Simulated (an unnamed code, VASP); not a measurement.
# W: VASP beside the unnamed code, part 2 of 2

Aim: how closely do two programs agree when they are given the same cell, functional and k mesh? The cell is taken from a series of runs on this material, whose earlier steps may have relaxed, scaled, displaced or heated it; both programs get it as it stands.

VASP 6.6.1 and the unnamed code.

So far: The starting structure; the unnamed code: zone-centre phonons, PBEsol; VASP: zone-centre phonons, PBEsol.

### 3. VASP: zone-centre phonons, PBEsol (continued)

Level of this step: PBEsol; plane waves and PAW (W) (VASP).

Numbers of over 12 decimals in the logs are rounded to 6 here.

Parts of OUTCAR (step 3):

```text
ion  position               nearest neighbor table
   1  0.000  0.000  0.180-   2 2.64   2 2.64   2 2.64   2 2.64   3 3.11
   2  0.500  0.500  0.221-   1 2.64   1 2.64   1 2.64   1 2.64   3 2.72   3 2.72   3 2.72   3 2.72
                             4 3.24
   3  0.000  0.000  0.265-   2 2.72   2 2.72   2 2.72   2 2.72   4 2.72   4 2.72   4 2.72   4 2.72
                             1 3.11   5 3.11
   4  0.500  0.500  0.310-   5 2.64   5 2.64   5 2.64   5 2.64   3 2.72   3 2.72   3 2.72   3 2.72
                             2 3.24
   5  0.000  0.000  0.350-   4 2.64   4 2.64   4 2.64   4 2.64   3 3.11

  LATTYP: Found a simple tetragonal cell.
 ALAT       =     3.0799851754
 C/A-ratio  =    11.8377161329

 Subroutine GETGRP returns: Found 16 space group operations
 (whereof  8 operations were pure point group operations)

The static configuration has the point symmetry C_4v.
 The point group associated with its full space group is D_4h.

 Found     28 irreducible k-points:

   k-points           NKPTS =     28   k-points in BZ     NKDIM =     28   number of bands    NBANDS=     21

   dimension x,y,z NGX =    28 NGY =   28 NGZ =  294
   dimension x,y,z NGXF=    56 NGYF=   56 NGZF=  588

   ENCUT  =  600.0 eV  44.10 Ry    6.64 a.u.   6.15  6.15 72.82*2*pi/ulx,y,z

   NELECT =      30.0000    total number of electrons

 k-points in reciprocal lattice and weights: Automatic mesh
   0.00000000  0.00000000  0.00000000       0.007
   0.08333333  0.00000000  0.00000000       0.028
   0.16666667  0.00000000  0.00000000       0.028
   0.25000000  0.00000000  0.00000000       0.028
   0.33333333  0.00000000  0.00000000       0.028
   0.41666667  0.00000000  0.00000000       0.028
   0.50000000  0.00000000  0.00000000       0.014
   0.08333333  0.08333333  0.00000000       0.028
   0.16666667  0.08333333  0.00000000       0.056
[...]
0.50000000  0.41666667  0.00000000       0.028
   0.50000000  0.50000000  0.00000000       0.007

 average (electrostatic) potential at core
       1 -46.7118       2 -46.5505       3 -46.9228       4 -46.5505       5 -46.7118

  Total       -1.5242741     -1.5242741     -1.3850260      0.0000000      0.0000000      0.0000000
  in kB       -7.0608964     -7.0608964     -6.4158575      0.0000000      0.0000000      0.0000000
  external PRESSURE =      -6.8458835 kB  Pullay stress =       0.0000000 kB

  energy-cutoff  :      600.00
  volume of cell :      345.87
      direct lattice vectors                 reciprocal lattice vectors
[...]
POSITION                                       TOTAL-FORCE (eV/Angst)
 -----------------------------------------------------------------------------------
      0.00000      0.00000      6.55986         0.000000     -0.000000      0.273221
      1.53999      1.53999      8.04358         0.000000      0.000000     -0.100039
      0.00000      0.00000      9.66500         0.000000     -0.000000     -0.000000
      1.53999      1.53999     11.28642         0.000000      0.000000      0.100039
      0.00000      0.00000     12.77014         0.000000      0.000000     -0.273221
 -----------------------------------------------------------------------------------
    total drift:                                0.000000      0.000000     -0.000007

 Eigenvectors and eigenvalues of the dynamical matrix
 ----------------------------------------------------

   1 f  =    5.885159 THz    36.977545 2PiTHz  196.307776 cm-1    24.339051 meV
             X         Y         Z           dx          dy          dz
      0.000000  0.000000  6.559860    -0.000000   -0.000000    0.372277
      1.539993  1.539993  8.043579     0.000000    0.000000   -0.601174
      0.000000  0.000000  9.665000    -0.000000    0.000000    0.000000
      1.539993  1.539993 11.286421    -0.000000   -0.000000    0.601174
      0.000000  0.000000 12.770140     0.000000    0.000000   -0.372277

   2 f  =    5.334522 THz    33.517793 2PiTHz  177.940517 cm-1    22.061802 meV
             X         Y         Z           dx          dy          dz
      0.000000  0.000000  6.559860     0.000000   -0.000000    0.062594
      1.539993  1.539993  8.043579    -0.000000   -0.000000    0.363863
      0.000000  0.000000  9.665000    -0.000000    0.000000   -0.852861
      1.539993  1.539993 11.286421     0.000000   -0.000000    0.363863
      0.000000  0.000000 12.770140    -0.000000    0.000000    0.062594

   3 f  =    4.978442 THz    31.280476 2PiTHz  166.062962 cm-1    20.589174 meV
             X         Y         Z           dx          dy          dz
      0.000000  0.000000  6.559860     0.011909   -0.004433    0.000000
      1.539993  1.539993  8.043579    -0.390478    0.145332    0.000000
      0.000000  0.000000  9.665000     0.757033   -0.281761   -0.000000
      1.539993  1.539993 11.286421    -0.390478    0.145332    0.000000
      0.000000  0.000000 12.770140     0.011909   -0.004433    0.000000

   4 f  =    4.978442 THz    31.280476 2PiTHz  166.062962 cm-1    20.589174 meV
             X         Y         Z           dx          dy          dz
      0.000000  0.000000  6.559860    -0.004433   -0.011909    0.000000
      1.539993  1.539993  8.043579     0.145332    0.390478    0.000000
      0.000000  0.000000  9.665000    -0.281761   -0.757033   -0.000000
      1.539993  1.539993 11.286421     0.145332    0.390478    0.000000
      0.000000  0.000000 12.770140    -0.004433   -0.011909    0.000000

   5 f  =    4.736216 THz    29.758526 2PiTHz  157.983176 cm-1    19.587409 meV
             X         Y         Z           dx          dy          dz
      0.000000  0.000000  6.559860     0.000000   -0.000000   -0.544157
      1.539993  1.539993  8.043579    -0.000000    0.000000    0.409382
      0.000000  0.000000  9.665000     0.000000   -0.000000    0.269442
      1.539993  1.539993 11.286421     0.000000    0.000000    0.409382
      0.000000  0.000000 12.770140    -0.000000   -0.000000   -0.544157

   6 f  =    4.256428 THz    26.743926 2PiTHz  141.979154 cm-1    17.603164 meV
             X         Y         Z           dx          dy          dz
      0.000000  0.000000  6.559860     0.324136   -0.047018    0.000000
      1.539993  1.539993  8.043579    -0.620187    0.089962   -0.000000
      0.000000  0.000000  9.665000    -0.000000    0.000000    0.000000
      1.539993  1.539993 11.286421     0.620187   -0.089962   -0.000000
      0.000000  0.000000 12.770140    -0.324136    0.047018    0.000000

   7 f  =    4.256428 THz    26.743926 2PiTHz  141.979154 cm-1    17.603164 meV
             X         Y         Z           dx          dy          dz
      0.000000  0.000000  6.559860     0.047018    0.324136    0.000000
      1.539993  1.539993  8.043579    -0.089962   -0.620187    0.000000
      0.000000  0.000000  9.665000    -0.000000   -0.000000   -0.000000
      1.539993  1.539993 11.286421     0.089962    0.620187    0.000000
      0.000000  0.000000 12.770140    -0.047018   -0.324136   -0.000000

   8 f  =    3.097634 THz    19.463007 2PiTHz  103.325938 cm-1    12.810778 meV
             X         Y         Z           dx          dy          dz
      0.000000  0.000000  6.559860     0.000000    0.000000    0.601174
      1.539993  1.539993  8.043579    -0.000000   -0.000000    0.372277
      0.000000  0.000000  9.665000    -0.000000   -0.000000    0.000000
      1.539993  1.539993 11.286421     0.000000    0.000000   -0.372277
      0.000000  0.000000 12.770140     0.000000    0.000000   -0.601174

   9 f  =    2.264309 THz    14.227075 2PiTHz   75.529227 cm-1     9.364426 meV
             X         Y         Z           dx          dy          dz
      0.000000  0.000000  6.559860     0.185982   -0.515028   -0.000000
      1.539993  1.539993  8.043579    -0.120763    0.334420   -0.000000
      0.000000  0.000000  9.665000    -0.130430    0.361192   -0.000000
      1.539993  1.539993 11.286421    -0.120763    0.334420   -0.000000
      0.000000  0.000000 12.770140     0.185982   -0.515028   -0.000000

  10 f  =    2.264309 THz    14.227075 2PiTHz   75.529227 cm-1     9.364426 meV
             X         Y         Z           dx          dy          dz
      0.000000  0.000000  6.559860     0.515028    0.185982   -0.000000
      1.539993  1.539993  8.043579    -0.334420   -0.120763   -0.000000
      0.000000  0.000000  9.665000    -0.361192   -0.130430   -0.000000
      1.539993  1.539993 11.286421    -0.334420   -0.120763    0.000000
      0.000000  0.000000 12.770140     0.515028    0.185982    0.000000

  11 f  =    1.733307 THz    10.890690 2PiTHz   57.816904 cm-1     7.168379 meV
             X         Y         Z           dx          dy          dz
      0.000000  0.000000  6.559860     0.068997   -0.622868    0.000000
      1.539993  1.539993  8.043579     0.036061   -0.325538    0.000000
      0.000000  0.000000  9.665000     0.000000   -0.000000    0.000000
      1.539993  1.539993 11.286421    -0.036061    0.325538    0.000000
      0.000000  0.000000 12.770140    -0.068997    0.622868    0.000000

  12 f  =    1.733307 THz    10.890690 2PiTHz   57.816904 cm-1     7.168379 meV
             X         Y         Z           dx          dy          dz
      0.000000  0.000000  6.559860     0.622868    0.068997    0.000000
      1.539993  1.539993  8.043579     0.325538    0.036061    0.000000
      0.000000  0.000000  9.665000     0.000000   -0.000000    0.000000
      1.539993  1.539993 11.286421    -0.325538   -0.036061    0.000000
      0.000000  0.000000 12.770140    -0.622868   -0.068997    0.000000

  13 f/i=    0.000249 THz     0.001561 2PiTHz    0.008289 cm-1     0.001028 meV
             X         Y         Z           dx          dy          dz
      0.000000  0.000000  6.559860    -0.107326    0.434138    0.000000
      1.539993  1.539993  8.043579    -0.107324    0.434128    0.000000
      0.000000  0.000000  9.665000    -0.107338    0.434187    0.000000
      1.539993  1.539993 11.286421    -0.107324    0.434128    0.000000
      0.000000  0.000000 12.770140    -0.107326    0.434138    0.000000

  14 f/i=    0.000249 THz     0.001561 2PiTHz    0.008289 cm-1     0.001028 meV
             X         Y         Z           dx          dy          dz
      0.000000  0.000000  6.559860    -0.434138   -0.107326    0.000000
      1.539993  1.539993  8.043579    -0.434128   -0.107324    0.000000
      0.000000  0.000000  9.665000    -0.434187   -0.107338    0.000000
      1.539993  1.539993 11.286421    -0.434128   -0.107324    0.000000
      0.000000  0.000000 12.770140    -0.434138   -0.107326    0.000000

  15 f/i=    0.000261 THz     0.001640 2PiTHz    0.008707 cm-1     0.001080 meV
             X         Y         Z           dx          dy          dz
      0.000000  0.000000  6.559860    -0.000000    0.000000   -0.447186
      1.539993  1.539993  8.043579    -0.000000    0.000000   -0.447225
      0.000000  0.000000  9.665000    -0.000000    0.000000   -0.447246
      1.539993  1.539993 11.286421    -0.000000    0.000000   -0.447225
      0.000000  0.000000 12.770140    -0.000000    0.000000   -0.447186

 ELASTIC MODULI CONTR FROM IONIC RELAXATION (kBar)
 Direction    XX          YY          ZZ          XY          YZ          ZX
 --------------------------------------------------------------------------------
 XX        -298.8606   -298.8606   -460.7027      0.0000      0.0000      0.0000
 YY        -298.8606   -298.8606   -460.7027      0.0000      0.0000      0.0000
 ZZ        -460.7027   -460.7027   -843.8978      0.0000      0.0000      0.0000
 XY           0.0000      0.0000      0.0000      0.0000      0.0000      0.0000
 YZ           0.0000      0.0000      0.0000      0.0000   -254.4117     -0.0000
 ZX           0.0000      0.0000      0.0000      0.0000     -0.0000   -217.6809
 --------------------------------------------------------------------------------
```

### 4. Comparison

Known differences besides the potentials themselves: the unnamed code cuts the interaction across the vacuum, VASP repeats the sheet without a dipole correction; the data sets hold 70 valence electrons in the unnamed code (on its PAW soft_1 files) and 30 in VASP; the cutoff is 420 eV in the unnamed code and 600 eV in VASP; the unnamed code makes its cores anew for this functional, VASP keeps those of its PBE data sets. Total energies have different zeros and are not compared.

The two programs side by side:

```
                   quantity  unnamed  VASP  difference
 optical mode 1 to 2 (cm⁻¹)    60.2   57.8     +4.17 %
 optical mode 3 to 4 (cm⁻¹)    86.6   75.5    +14.63 %
      optical mode 5 (cm⁻¹)   103.6  103.3     +0.29 %
 optical mode 6 to 7 (cm⁻¹)   150.3  142.0     +5.86 %
      optical mode 8 (cm⁻¹)   157.9  158.0     -0.03 %
optical mode 9 to 10 (cm⁻¹)   172.1  166.1     +3.62 %
     optical mode 11 (cm⁻¹)   180.1  177.9     +1.20 %
     optical mode 12 (cm⁻¹)   200.8  196.3     +2.28 %
```

Modes are paired by rising frequency, not by their patterns, so a pair may set unlike modes beside each other; they are those without the splitting of longitudinal modes. Where the cell holds vacuum, a pressure given here is an average over it and none of the material.

### 5. What the set-up changes

Further runs change the set-up of one program: the unnamed code's method, potentials or start, or VASP's data sets, cutoff or form of LDA. The table gives the unnamed code less VASP for each quantity, since a change that brings one quantity closer may part another.

```
                                                run  optical mode 1 to 2 (%)  optical mode 3 to 4 (%)  optical mode 5 (%)  optical mode 6 to 7 (%)  optical mode 8 (%)  optical mode 9 to 10 (%)
                                           as above                      4.2                       15                0.29                      5.9              -0.034                       3.6
VASP with the data sets W_sv and a cutoff of 500 eV                     -1.4                     -3.1               -0.62                     -2.2                -2.2                      -1.2
```

### 6. Results

- r.m.s. difference of the optical zone-centre modes, each program's sorted by frequency (zone-centre phonons, PBEsol): 6.4 cm⁻¹
- difference in optical mode 3 to 4 (zone-centre phonons, PBEsol): +14.6 %

What this shows: The r.m.s. difference of the optical zone-centre modes, each program's sorted by frequency is 6.4 cm⁻¹ (zone-centre phonons, PBEsol). The data sets hold unlike numbers of valence electrons (70 in the unnamed code and 30 in VASP), so part of the differences may come from the potentials. Among the rows given in per cent, the largest difference of the zone-centre phonons, PBEsol pair is in optical mode 3 to 4, +14.6 %. Zone-centre phonons, PBEsol, VASP with the data sets W_sv and a cutoff of 500 eV: the difference in optical mode 1 to 2 goes from 4.2 to -1.4 %; the difference in optical mode 3 to 4 goes from 15 to -3.1 %; the difference in optical mode 5 goes from 0.29 to -0.62 %; the difference in optical mode 6 to 7 goes from 5.9 to -2.2 %; the difference in optical mode 8 goes from -0.034 to -2.2 %; the difference in optical mode 9 to 10 goes from 3.6 to -1.2 %. Such differences can come from data sets, numerical settings and the points named under the comparisons, not from the functional's error against experiment.

[Lines on the potential files, build, host, timing and source positions are cut from VASP's logs without a mark.]

[Logs are printed without paths, hosts, clocks, repeated set-up lines and the standing remarks that a program may print on its own settings, such as how far it seeks lower states.]

[Hosts, paths, dates, database ids (printed as entryN), source tags and the programs' standing remarks are cut or masked in the printed files.]

[VASP runs that did not converge can be left out without a line of their own.]
